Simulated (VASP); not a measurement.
Write the native input for VASP 6.6.1 that does the following.

- Task: relaxation of cell and atoms
- Functional: LDA
- Potentials or basis: VASP PAW LDA potentials, release 64 (Ti_sv, N, O)
- Cutoff: 600 eV
- k mesh: 10 × 10 × 10
- Occupations: methfessel-paxton, width 0.2 eV
- Spin: no spin polarisation
- Further INCAR settings: ALGO = Normal; EDIFF = 1e-06; IBRION = 2; EDIFFG = -0.005; NSW = 60; ISIF = 3

The structure of Ti2NO (a cell with a defect) lies in POSCAR:

```
Ti2NO
1.0
    4.2400000000      0.0000000000      0.0000000000
    0.0000000000      4.2400000000      0.0000000000
    0.0000000000      0.0000000000      4.2400000000
Ti N O
4 2 2
Direct
    0.0000000000      0.0000000000      0.0000000000
    0.0000000000      0.5000000000      0.5000000000
    0.5000000000      0.0000000000      0.5000000000
    0.5000000000      0.5000000000      0.0000000000
    0.0000000000      0.5000000000      0.0000000000
    0.0000000000      0.0000000000      0.5000000000
    0.5000000000      0.5000000000      0.5000000000
    0.5000000000      0.0000000000      0.0000000000
```

The cell was built by a generator and needn't be a form met in nature.

One way to write it, as run:

INCAR

```
PREC = Accurate
ENCUT = 600
EDIFF = 1E-6
ISMEAR = 1
SIGMA = 0.2
LREAL = F
LASPH = T
NELM = 100
ALGO = Normal
ISIF = 3
LWAVE = F
LCHARG = F
GGA = CA
IBRION = 2
NSW = 60
EDIFFG = -0.005
KPAR = 4
```

KPOINTS

```
Automatic mesh
0
Gamma
  10 10 10
```

Potentials or basis: VASP PAW LDA potentials, release 64 (Ti_sv, N, O).

The run is started by

```bash
$ cat potpaw_LDA.64/Ti_sv/POTCAR potpaw_LDA.64/N/POTCAR potpaw_LDA.64/O/POTCAR > POTCAR
$ mpirun -np 4 vasp_std > vasp.out
```

Results of the run:

| Quantity | Value |
| --- | --- |
| Relaxed volume | 9.14 Å³/atom |
| Relaxed cell | a = 4.184 Å, b = 4.180 Å, c = 4.180 Å, α = 90.00°, β = 90.00°, γ = 90.00° |
| Space group after relaxing (to 0.05 Å) | P4/mmm (No. 123) |
| Energy gained by relaxing | 14.3 meV/atom |
| Ionic steps | 5 |
| Pressure after relaxing | 0.0 GPa |
| Band gap on the k mesh | none (metal or under the smearing width) |

Caveat: semilocal functionals often make such compounds metallic where correlation or magnetic order opens a gap, which also shifts bond lengths.

Wall time 5.5 min on 4 MPI ranks on Intel(R) Xeon(R) 6975P-C (Granite Rapids), on a shared host, peak memory 0.46 GiB a rank.
